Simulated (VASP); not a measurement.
A convergence study with VASP on GaP (space group no. 216 when undisturbed): a few settings are varied, all else stays as given below, so the limit is that of these other settings. One atom is moved off its site, so that forces are finite.

```
CELL_PARAMETERS angstrom
      0.00000     2.73318     2.73318
      2.73318     0.00000     2.73318
      2.73318     2.73318     0.00000
ATOMIC_POSITIONS crystal
  Ga 0.00528 0.00528 0.00528
  P  0.25000 0.25000 0.25000
```

Computed with PBE GGA, VASP's PBE PAW potentials (set 64) (plane waves; VASP). The last row used: 300 eV cut-off, 8×8×8 Γ-centred mesh, Fermi-Dirac smearing of 0.020 eV, potentials Ga_d P.

Gaps are read on the run's mesh, which can miss a band edge.

```tsv
setting	E (eV/atom)	pressure (GPa)	gap on the mesh (eV)	irreducible k-points
EDIFF = 1E-01	…	15.25	…	65
EDIFF = 1E-02	-4.5533	-4.06	1.520	65
EDIFF = 1E-03	-4.5535	1.08	1.523	65
EDIFF = 1E-04	-4.5536	2.13	1.524	65
EDIFF = 1E-05	-4.5536	1.64	1.527	65
EDIFF = 1E-06	-4.5536	…	1.527	65
EDIFF = 1E-07	-4.5536	1.67	1.526	65
EDIFF = 1E-08	-4.5536	1.67	1.526	65
EDIFF = 1E-10	-4.5536	1.67	1.527	65
EDIFF = 1E-12	-4.5536	1.67	1.527	65
```

Task: Complete the blanks.

Result: 
- EDIFF = 1E-01, E (eV/atom): -4.5525
- EDIFF = 1E-01, gap on the mesh (eV): 1.508
- EDIFF = 1E-06, pressure (GPa): 1.63

Left out are rungs that failed or repeat a setting and relaxations that didn't move; long series are thinned to 24 rows.

The structure is a typed GaP crystal (space group no. 216). The cell was not relaxed at this level, it is distorted from the ideal structure.
